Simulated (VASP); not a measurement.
Calculation: PBE GGA, VASP's PBE PAW potentials (set 64) (plane waves; VASP 6.6.1).

VASP input:

INCAR:
```
SYSTEM=AgCl
PREC=Accurate; ENCUT=480; LREAL=.FALSE.
LASPH=.TRUE.
EDIFF=1E-7; NELM=100; ALGO=Normal
LMAXMIX=4
ISMEAR=0; SIGMA=0.05
GGA=PE
IBRION=2; NSW=40; ISIF=3
EDIFFG=-0.01; PSTRESS=200
LWAVE=.FALSE.; LCHARG=.FALSE.
```

KPOINTS:
```
Automatic mesh
0
Gamma
8 8 8
0 0 0
```

**POSCAR**
```
AgCl
1.0
  0.0000000000   2.5814644319   2.5814644319
  2.5814644319   0.0000000000   2.5814644319
  2.5814644319   2.5814644319   0.0000000000
Ag Cl
1 1
Direct
  0.0000000000   0.0000000000   0.0000000000
  0.5000000000   0.5000000000   0.5000000000
```

POTCAR, in this order: Ag Cl (PBE.64 set). Program: vasp_std.

The run wrote:

### OSZICAR
```
       N       E                     dE             d eps       ncg     rms          rms(c)
DAV:   1     0.952687245314E+02    0.95269E+02   -0.87276E+03   786   0.120E+03
DAV:   2    -0.177408303709E+01   -0.97043E+02   -0.92277E+02   869   0.253E+02
DAV:   3    -0.507984381163E+01   -0.33058E+01   -0.32962E+01   874   0.503E+01
DAV:   4    -0.510594519155E+01   -0.26101E-01   -0.26096E-01   854   0.493E+00
DAV:   5    -0.510627691847E+01   -0.33173E-03   -0.33172E-03   879   0.553E-01    0.118E+01
DAV:   6    -0.493811219250E+01    0.16816E+00   -0.32943E-01   809   0.844E+00    0.752E+00
DAV:   7    -0.493202125046E+01    0.60909E-02   -0.11747E-01   774   0.279E+00    0.247E+00
DAV:   8    -0.493058728334E+01    0.14340E-02   -0.45981E-03   799   0.868E-01    0.337E-01
DAV:   9    -0.493052708640E+01    0.60197E-04   -0.12286E-03   819   0.355E-01    0.439E-02
DAV:  10    -0.493055006845E+01   -0.22982E-04   -0.18014E-05   817   0.524E-02    0.172E-02
DAV:  11    -0.493056004438E+01   -0.99759E-05   -0.85047E-06   774   0.281E-02    0.742E-03
DAV:  12    -0.493056042014E+01   -0.37577E-06   -0.84796E-07   904   0.864E-03    0.201E-03
DAV:  13    -0.493056029095E+01    0.12919E-06   -0.13849E-07   568   0.485E-03    0.123E-03
DAV:  14    -0.493056028513E+01    0.58265E-08   -0.34183E-08   392   0.135E-03
   1 F= -.63571182E+00 E0= -.63571182E+00  d E =-.635712E+00
```

OUTCAR:
```
------------------------ aborting loop because EDIFF is reached ----------------------------------------
  FORCE on cell =-STRESS in cart. coord.  units (eV):
  Direction    XX          YY          ZZ          XY          YZ          ZX
  --------------------------------------------------------------------------------------
  Total        4.2987751      4.2987751      4.2987751      0.0000000      0.0000000     -0.0000000
  in kB      200.1828547    200.1828547    200.1828547      0.0000000      0.0000000     -0.0000000
  external PRESSURE =       0.1828547 kB  Pullay stress =     200.0000000 kB
  volume of cell :       34.41
      direct lattice vectors                 reciprocal lattice vectors
     0.000000000  2.581464432  2.581464432    -0.193688510  0.193688510  0.193688510
     2.581464432  0.000000000  2.581464432     0.193688510 -0.193688510  0.193688510
     2.581464432  2.581464432  0.000000000     0.193688510  0.193688510 -0.193688510
  FREE ENERGIE OF THE ION-ELECTRON SYSTEM (eV)
  ---------------------------------------------------
  free  energy   TOTEN  =        -4.9305602851 eV

  energy  without entropy=       -4.9305602851  energy(sigma->0) =       -4.93056029
  enthalpy is  TOTEN    =        -0.6357118153 eV   P V=        4.2948484699

 reached required accuracy - stopping structural energy minimisation
```
(Selected blocks of OUTCAR.)

The compound is AgCl in the rock salt structure. It was relaxed first under an external pressure of 20 GPa. Symmetry holds the cubic structure here: real AgCl leaves rock salt for phases of lower symmetry well below this pressure.
